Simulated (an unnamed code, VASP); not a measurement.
# HfTe2 (1T-HfTe2, 1 layer) in two plane-wave programs

One calculation is typed for both programs; each brings its own data sets. How far apart do they land? Of the first pair: The structure shown is the start of the unnamed-code relaxation below; VASP solves that cell, so the two are compared at the walk's first step.

Calculated with the unnamed code; plane waves, with VASP 6.6.1 beside it; PBE.

## (1) The starting structure

The cell holds 3 atoms: 2 Te and 1 Hf. Cell: a = 3.970 Å, b = 3.970 Å, c = 18.793 Å, α = 90.0°, β = 90.0°, γ = 120.0°. Vacuum lies along c.

## (2) the unnamed code: relaxation, PBE

The unnamed code runs on its default PAW (the set named soft_2) files.

The two programs are compared at the cell with which this relaxation starts, whose forces are those of its first step.

Contents of input.yaml:

```yaml
crystal:
  lattice:
    - [3.97, 0.0, 0.0]
    - [-1.985, 3.438120853, 0.0]
    - [0.0, 0.0, 18.7931473299]
  atoms:
    - { symbol: Te, position: [0.6666666667, 0.3333333333, 0.399081637] }
    - { symbol: Hf, position: [0.0, 0.0, 0.5] }
    - { symbol: Te, position: [0.3333333333, 0.6666666667, 0.600918363] }
kpoints:
  mp_grid: { grid: [12, 12, 1] }
hamiltonian:
  xc: pbe
scf:
  occupations: { method: fermi_dirac, width: 0.05 }
  convergence: { dr2_threshold: 1.0e-08 }
efield:
  axis: 3
  dipole_correction: true
  ramp_position: 0.97
  ramp_width: 0.04
relax:
  f_tol: 0.01
  cell: { fix: [c, alpha, beta] }
output:
  write_potential: true
  write_density: true
  volumetric_format: npy
```

Run with:

```bash
dft run input.yaml --threads 4 --pin off --max-ram 8192MiB --backend cpu --events-out ev --progress --plain --runs-dir out
```

Numbers of over 12 decimals in the logs are rounded to 6 here.

Log:

```text
Warning: relax.cell: scf.convergence.dr2_threshold = 1e-8 eV is looser than the 3e-10 eV advised for a relaxation that steers and ends on the stress (1e-10 eV for each atom of the cell: 3). What an SCF threshold leaves in a stress goes as its square root, and in the free energy as the threshold itself, and one threshold admits the most on a small cell: [figures from the program's tests cut] Set scf.convergence.dr2_threshold to 3e-10 eV or tighter. The threshold is an SCF's pass mark: one that does not reach it within its budget of iterations ends unconverged, or closes short of it on a stop that the run arms, and scf.convergence.dr2_threshold's page says what that costs each kind of run
Engine: dft, aarch64-unknown-linux-gnu
Pseudopotentials: kind: paw
Pseudopotential: Te, paw, valence charge 16, recommended cutoff 420 eV (normal), Te.paw
Pseudopotential: Hf, paw, valence charge 26, recommended cutoff 420 eV (normal), Hf.paw
Functional definition: PBE
  parameter kappa = 0.804
  parameter beta = 0.066725
  exchange = pbe_x(kappa = kappa, mu = beta*pi^2/3)
  correlation = pbe_c(beta = beta)
Crystal: 3 atoms, lattice volume = 256.514 Å³
Basis set: ecut = 420 eV, 5043 PW (Γ), exchange–correlation on 54×54×256 points (8 copies of the dense FFT grid, shifted against one another)
Bands: 35, of which v1, the nominal top of the filled ones, is band 29 counted from 1 (28 counted from 0)
Symmetry: 6 space group operations
k-points: 19 of 144 (time reversal used)
Non-local potential: Te, projectors of the file, l = 0: 2, l = 1: 2, l = 2: 2, l = 3: 2
Non-local potential: Hf, projectors of the file, l = 0: 3, l = 1: 2, l = 2: 2, l = 3: 3
PAW form: soft (Blöchl's): semilocal exchange-correlation on the pseudo side does not see the compensation charge
PAW one-centre angular grid: Te, 590 points (default); XC on 64 Gauss nodes
PAW one-centre angular grid: Hf, 590 points (default); XC on 64 Gauss nodes
Initial density: superposition of atomic densities (neutral atoms: chi_scale 0, normalization atom), corrected by the library's trained network
Initial wavefunctions: pseudopotential atomic-orbital guess
Functional: x = pbe(κ = 0.804, μ = 0.219515), c = pbe(β = 0.066725)
SCF iter   1: F=—  HF=-29683.612799 eV  |F-HF|=—  |Δ(HF+E_count)|=         —  Δρ=1.17e-3  dr2=1.53e-2  ethr=1.77e-3  p=-0.000 e·Å  D=-6.74e-6 V/Å  ΔV_dip=0.00 eV  dr2_dipole=3.01e-8  V_vac-E_F(+/−)=4.55/4.55 eV  ⟨swp⟩=8.9  Hψ=2947  notcnv=0  defer=1
efield: sawtooth ramp at fractional position 0.9700 (set: `efield.ramp_position`, or a place that a band, a saddle search or an elastic batch's reference lends), width 0.0400; the density the first Hamiltonian is built on has a dipole p = -0.000 e·Å; the dipole correction subtracts the counter field D = -6.74e-6 V/Å, which shifts the + side's vacuum level by +0.00 eV against the − side's; the planar-averaged density in the ramp window peaks in size at 1.2e-5 e/Å³
preconditioner: auto → LDOS  [insulator: Δε(μ)=0.118 eV  Ē_g=11.194 eV  σ=0.050 eV  W_gap=0.50  n_scr=54 (ndim 8)  ℏωp=12.7 eV  f_vac=0.615  D(μ)=0.86/eV (n_scr^D=4)  ε∞_Penn≈2.3  β→1.0]
SCF iter   2: F=—  HF=-29683.620696 eV  |F-HF|=—  |Δ(HF+E_count)|=   7.90e-3  Δρ=1.73e-3  dr2=5.45e-2  ethr=2.63e-5  p=-0.000 e·Å  D=-3.55e-5 V/Å  ΔV_dip=0.00 eV  dr2_dipole=2.22e-7  V_vac-E_F(+/−)=4.86/4.85 eV  ⟨swp⟩=3.0  Hψ=1578  notcnv=0  defer=16
SCF iter   3: F=—  HF=-29683.612159 eV  |F-HF|=—  |Δ(HF+E_count)|=   8.54e-3  Δρ=2.16e-4  dr2=2.82e-4  ethr=2.63e-5  p=0.000 e·Å  D=1.04e-5 V/Å  ΔV_dip=-0.00 eV  dr2_dipole=5.98e-10  V_vac-E_F(+/−)=4.68/4.68 eV  ⟨swp⟩=2.7  Hψ=1295  notcnv=0  defer=16
SCF iter   4: F=—  HF=-29683.612132 eV  |F-HF|=—  |Δ(HF+E_count)|=   2.73e-5  Δρ=8.38e-5  dr2=3.79e-5  ethr=4.87e-7  p=-0.000 e·Å  D=-2.07e-6 V/Å  ΔV_dip=0.00 eV  dr2_dipole=1.45e-9  V_vac-E_F(+/−)=4.68/4.68 eV  ⟨swp⟩=2.0  Hψ=1182  notcnv=0  defer=16
SCF iter   5: F=—  HF=-29683.612104 eV  |F-HF|=—  |Δ(HF+E_count)|=   2.80e-5  Δρ=2.42e-5  dr2=1.36e-6  ethr=6.53e-8  p=0.000 e·Å  D=4.94e-6 V/Å  ΔV_dip=-0.00 eV  dr2_dipole=5.09e-10  V_vac-E_F(+/−)=4.68/4.68 eV  ⟨swp⟩=2.0  Hψ=1181  notcnv=0  defer=16
SCF iter   6: F=—  HF=-29683.612170 eV  |F-HF|=—  |Δ(HF+E_count)|=   6.62e-5  Δρ=5.91e-6  dr2=1.76e-7  ethr=2.35e-9  p=0.000 e·Å  D=1.36e-6 V/Å  ΔV_dip=-0.00 eV  dr2_dipole=2.29e-11  V_vac-E_F(+/−)=4.68/4.68 eV  ⟨swp⟩=2.0  Hψ=1220  notcnv=0  defer=16
SCF iter   7: F=—  HF=-29683.612170 eV  |F-HF|=—  |Δ(HF+E_count)|=   1.00e-7  Δρ=2.62e-6  dr2=3.87e-8  ethr=3.03e-10  p=0.000 e·Å  D=2.26e-6 V/Å  ΔV_dip=-0.00 eV  dr2_dipole=5.47e-12  V_vac-E_F(+/−)=4.68/4.68 eV  ⟨swp⟩=2.1  Hψ=1105  notcnv=0  defer=16
[...]
Initial wavefunctions: pseudopotential atomic-orbital guess (no wavefunctions were taken with the density)
iter 1 solved again at ethr=7.15e-7 eV; its pass at ethr=3.10e-3 eV (dr2=4.15e-4 eV) is discarded
SCF iter   1: F=—  HF=-29683.735461 eV  |F-HF|=—  |Δ(HF+E_count)|=         —  Δρ=4.80e-5  dr2=1.29e-7  ethr=7.15e-7  p=-0.000 e·Å  D=-4.07e-6 V/Å  ΔV_dip=0.00 eV  dr2_dipole=7.93e-12  V_vac-E_F(+/−)=4.75/4.75 eV  ⟨swp⟩=3.9  Hψ=4535  notcnv=0
efield: sawtooth ramp at fractional position 0.9700 (set: `efield.ramp_position`, or a place that a band, a saddle search or an elastic batch's reference lends), width 0.0400; the density the first Hamiltonian is built on has a dipole p = -0.000 e·Å; the dipole correction subtracts the counter field D = -4.07e-6 V/Å, which shifts the + side's vacuum level by +0.00 eV against the − side's; the planar-averaged density in the ramp window peaks in size at 4.3e-6 e/Å³
eigensolver tolerance schedule: the retry pair's looser diagonalisation over-reported the residual by 3210.97 of it (diagonalisation noise at 2.86 of the residual, at the tolerance the schedule requests for it); recorded, not acted on — ethr = c·dr2/N_el stays at c = 1.0e-1
preconditioner: auto → LDOS  [metal: Δε(μ)=0.059 eV  Ē_g=11.351 eV  σ=0.050 eV  W_gap=0.27  n_scr=54 (ndim 8)  ℏωp=12.7 eV  f_vac=0.627  D(μ)=0.95/eV (n_scr^D=4)  β→1.0]
SCF iter   2: F=—  HF=-29683.736347 eV  |F-HF|=—  |Δ(HF+E_count)|=   8.85e-4  Δρ=3.64e-6  dr2=3.02e-8  ethr=2.23e-10  p=-0.000 e·Å  D=-3.41e-6 V/Å  ΔV_dip=0.00 eV  dr2_dipole=2.51e-11  V_vac-E_F(+/−)=4.75/4.75 eV  ⟨swp⟩=3.8  Hψ=1720  notcnv=0
SCF iter   3: F=—  HF=-29683.736342 eV  |F-HF|=—  |Δ(HF+E_count)|=   4.47e-6  Δρ=2.45e-6  dr2=2.16e-8  ethr=1.72e-11  p=-0.000 e·Å  D=-4.32e-6 V/Å  ΔV_dip=0.00 eV  dr2_dipole=2.53e-12  V_vac-E_F(+/−)=4.75/4.75 eV  ⟨swp⟩=13.3  Hψ=4958  notcnv=0
SCF iter   4: F=-29683.736347 eV  HF=-29683.736346 eV  |F-HF|=1.12e-6  |Δ(HF+E_count)|=   3.32e-6  Δρ=1.09e-6  dr2=2.79e-9  ethr=1.72e-11  p=-0.000 e·Å  D=-4.27e-6 V/Å  ΔV_dip=0.00 eV  dr2_dipole=2.30e-12  V_vac-E_F(+/−)=4.75/4.75 eV  ⟨swp⟩=7.6  Hψ=4140  notcnv=0
SCF 5 converged in 4 iterations: F = -29683.736347 eV  dr2 = 2.79e-9
relax step   5: F+E_penalty+E_count = -29683.73634665 eV  Δ(F+E_penalty+E_count) = -8.203e-5 eV  max|allowed force component| = 3.030e-3 eV/Å  Δτ_max = 0.0000 Å  P = -0.002 GPa  Ω = 257.768 Å³  fix = [c, alpha, beta]  reactions: c -0.007 GPa  stress off target by 4.19e-4 GPa on what of the cell is left free  SCF on the basis re-selected at this cell (its energy is not comparable with the rows above)  (4 SCF iters)
basis re-selected at this cell: Δ(F+E_penalty+E_count) = -8.203e-5 eV, ΔP = +0.001 GPa vs the last step (what re-selecting the basis moved, of the pressure what is left beyond the Pulay correction that the steps carried, after the strain that the cell walked since its last selection, with what the two solves' SCF thresholds leave and, on support functions, any second-order correction that the steps lacked; it is no m [...]
WARN: The input density's exchange-correlation potential varies sharply where the density is thin. Do not read a vacuum level from v_tot or v_xc, or from such a field of the output density. On a cell that repeats whose density bears no net charge and no dipole along the vacuum's axis use v_es (v_loc + v_h of the components); under efield.dipole_correction with no amplitude use v_es + v_field, which holds any external [...]
SCF converged after 4 iterations
Free energy (F): -29683.736347 eV
Harris-Foulkes:  -29683.736346 eV  (|F-HF|=1.12e-6)
Internal energy: -29683.729198 eV  (E = F + TS)
E sigma→0 (E₀):  -29683.732772 eV
Entropy (-TS):   -0.007149 eV (-2.383 meV/atom)
Fermi energy:    0.882756 eV
Dipole field:    D = -0.000002 V/Å  (p = -0.000004 e·Å, saw-weighted, corrected)
Work function:   Φ+ = 4.7468 eV   Φ− = 4.7468 eV
Levels:          The Fermi level and band energies are counted from a zero that moves with the ramp; work functions are not
--- Per-component energies (eV) ---
  E_band       = -1246.356928
  E_kinetic    = 780.469751
  E_local      = -46669.368079  (includes V_loc(G=0)·N_el)
  E_nonlocal   = -1864.553601
  E_hartree    = 23157.172613
  E_xc         = -547.181142
  E_vxc        = -472.562604  (∫ρ·V_xc dr)
  E_paw        = -16251.475157  (= ΣΔE_a)
  E_vpaw       = 665.304590  (= ΣTr[D̂ρ^β])
  E_aug_tail   = -0.000400  (compensation charges beyond the density's cutoff)
  E_efield     = 0.000000  (sawtooth field / dipole correction)
  E_vefield    = 0.000027  (∫n·V_field dr)
  E_ewald      = 11711.206818
  E_smearing   = -0.007149  (= −TS)
  E_closure    = 0.000000  (closes the sum)
  Σ components = -29683.736347   (vs F -29683.736347, Δ=0.00e0)
--- Forces (eV/Å), atoms counted from 1 ---
  atom   1  Te    -0.00000000    -0.00000000     0.00302803
  atom   2  Hf     0.00000000     0.00000000     0.00000178
  atom   3  Te     0.00000000     0.00000000    -0.00303027
  max |Σ_I F_I| component: 4.62e-7 eV/Å
--- Stress (GPa, compression-positive) ---
        0.000419       0.000000      -0.000000
        0.000000       0.000419       0.000000
       -0.000000       0.000000      -0.006746
  P = ⅓ Tr σ = -0.0020 GPa (-0.020 kbar)
--- Band table (eV; the first three rows and the last of 19) ---
  k-point 0: bands = [... 25 lower, -1.1803, -0.5247, 1.1918, 1.1918, 1.7854, 1.7854, 1.8753, 4.6321, ... 2 higher]
  k-point 1: bands = [... 25 lower, -1.1590, -0.3061, 0.4182, 0.8285, 1.7601, 2.1489, 2.2526, 4.4767, ... 2 higher]
  k-point 2: bands = [... 25 lower, -1.1161, -0.7330, -0.1193, 0.3547, 1.5617, 2.6049, 2.6304, 4.0463, ... 2 higher]
  k-point 18: bands = [... 25 lower, -2.7239, -1.6168, -1.2970, -1.2970, 2.3879, 2.9290, 2.9290, 4.6474, ... 2 higher]
--- Relaxed structure (4 steps of the walk, 4 accepted, 1 SCFs on fresh bases) ---
  F+E_penalty+E_count = -29683.73634665 eV   max|allowed force component| = 3.030e-3 eV/Å   (the final SCF, on the basis selected at the relaxed cell)
  cell:  # Å, volume = 257.7677 Å³
    - [3.979690, 0, 0]
    - [-1.989845, 3.446512, 0]
    - [0, 0, 18.7931473299]
  atoms:
    - { symbol: Te, position: [0.666667, 0.333333, 0.405798] }
    - { symbol: Hf, position: [0, 0, 0.500000] }
    - { symbol: Te, position: [0.333333, 0.666667, 0.594202] }
```

The job ended after 15 s (4 threads of Arm Neoverse V2, shared host; peak memory 0.6 GiB).

In the SCF lines HF is the Harris–Foulkes energy and dr2 the Hartree energy of the density residual, in eV; the loop may stop once dr2 is under the threshold and the program's other checks hold. Hψ counts applications of the Hamiltonian.

## (3) VASP: single point, PBE, start cell, pair 1

The same cell, functional, mesh and smearing now go to VASP, with its own data sets.

Lines of VASP's logs that name or quote its potential files are left out.

Contents of INCAR:

```
SYSTEM = HfTe2
PREC = Accurate
ENCUT = 400
EDIFF = 1E-06
NELM = 120
ISMEAR = -1
SIGMA = 0.05
LREAL = .FALSE.
ALGO = Normal
GGA = PE
NBANDS = 17
LASPH = .TRUE.
LORBIT = 11
LWAVE = .FALSE.
LCHARG = .FALSE.
ISIF = 2
LDIPOL = .TRUE.
IDIPOL = 3
DIPOL = 0.5 0.5 0.5
LVHAR = .TRUE.
GGA_COMPAT = .FALSE.
NELMDL = -8
```

Contents of POSCAR:

```
HfTe2
1.0
    3.9700000000      0.0000000000      0.0000000000
   -1.9850000000      3.4381210000      0.0000000000
    0.0000000000      0.0000000000     18.7931470000
Te Hf
2 1
Direct
    0.6666666667      0.3333333333      0.3990816440
    0.3333333333      0.6666666667      0.6009183560
    0.0000000000      0.0000000000      0.5000000000
```

Contents of KPOINTS:

```
Automatic mesh
0
Gamma
12 12 1
0 0 0
```

Potentials, in the order of the species: Te and Hf_pv (PBE family, release 64).

Run with:

```bash
mpirun -np 1 vasp_std
```

Log:

```text
[banner, memory and clock lines left out]
running    1 mpi-ranks, on    1 nodes
 distrk:  each k-point on    1 cores,    1 groups
 distr:  one band on    1 cores,    1 groups

 POSCAR found type information on POSCAR TeHf
 POSCAR found :  2 types and       3 ions
 LDA part: xc-table for (Slater+PW92), standard interpolation
 POSCAR, INCAR and KPOINTS ok, starting setup
 FFT: planning ... GRIDC
 FFT: planning ... GRID_SOFT
 FFT: planning ... GRID
 WAVECAR not read
 entering main loop
       N       E                     dE             d eps       ncg     rms          rms(c)
DAV:   1     0.730669977420E+02    0.73067E+02   -0.82974E+03   798   0.771E+02
DAV:   2    -0.129815466691E+02   -0.86049E+02   -0.84571E+02   822   0.150E+02
DAV:   3    -0.195242258436E+02   -0.65427E+01   -0.65176E+01   922   0.390E+01
DAV:   4    -0.197190235499E+02   -0.19480E+00   -0.19464E+00  1099   0.716E+00
DAV:   5    -0.197210950465E+02   -0.20715E-02   -0.20709E-02   971   0.766E-01
DAV:   6    -0.197211704628E+02   -0.75416E-04   -0.75413E-04  1099   0.106E-01
DAV:   7    -0.197211714147E+02   -0.95182E-06   -0.95178E-06   972   0.130E-02
DAV:   8    -0.197211714384E+02   -0.23744E-07   -0.23682E-07   819   0.197E-03    0.366E+01
DAV:   9    -0.186665509503E+02    0.10546E+01   -0.41640E+00   718   0.826E+00    0.279E+01
DAV:  10    -0.187602718482E+02   -0.93721E-01   -0.30030E+00   768   0.771E+00    0.106E+01
DAV:  11    -0.185430891856E+02    0.21718E+00   -0.91580E-01   754   0.371E+00    0.120E+00
DAV:  12    -0.185398219374E+02    0.32672E-02   -0.71940E-02   912   0.125E+00    0.148E+00
DAV:  13    -0.185394454658E+02    0.37647E-03   -0.76967E-03   827   0.432E-01    0.542E-01
DAV:  14    -0.185393901785E+02    0.55287E-04   -0.54865E-04   871   0.119E-01    0.755E-01
[...]
DAV:  20    -0.185391825471E+02   -0.24421E-04   -0.47444E-06   901   0.887E-03    0.212E-02
DAV:  21    -0.185392041098E+02   -0.21563E-04   -0.75610E-07   732   0.359E-03    0.198E-02
DAV:  22    -0.185392359725E+02   -0.31863E-04   -0.26833E-06   757   0.479E-03    0.338E-03
DAV:  23    -0.185392437841E+02   -0.78116E-05   -0.12449E-07   542   0.129E-03    0.249E-03
DAV:  24    -0.185392591587E+02   -0.15375E-04   -0.95345E-07   621   0.222E-03    0.226E-03
DAV:  25    -0.185392615133E+02   -0.23547E-05   -0.11498E-07   673   0.833E-04    0.916E-04
DAV:  26    -0.185392627645E+02   -0.12511E-05   -0.68790E-08   581   0.581E-04    0.192E-04
DAV:  27    -0.185392628885E+02   -0.12403E-06   -0.47320E-09   494   0.202E-04
   1 F= -.18539263E+02 E0= -.18535777E+02  d E =-.697270E-02
```

[end of part 1 of 2]

[Lines on the potential files, build, host, timing and source positions are cut from VASP's logs without a mark.]

[Logs are printed without paths, hosts, clocks, repeated set-up lines and the standing remarks that a program may print on its own settings, such as how far it seeks lower states.]

[Hosts, paths, dates, database ids (printed as entryN), source tags and the programs' standing remarks are cut or masked in the printed files.]

[VASP runs that did not converge can be left out without a line of their own.]
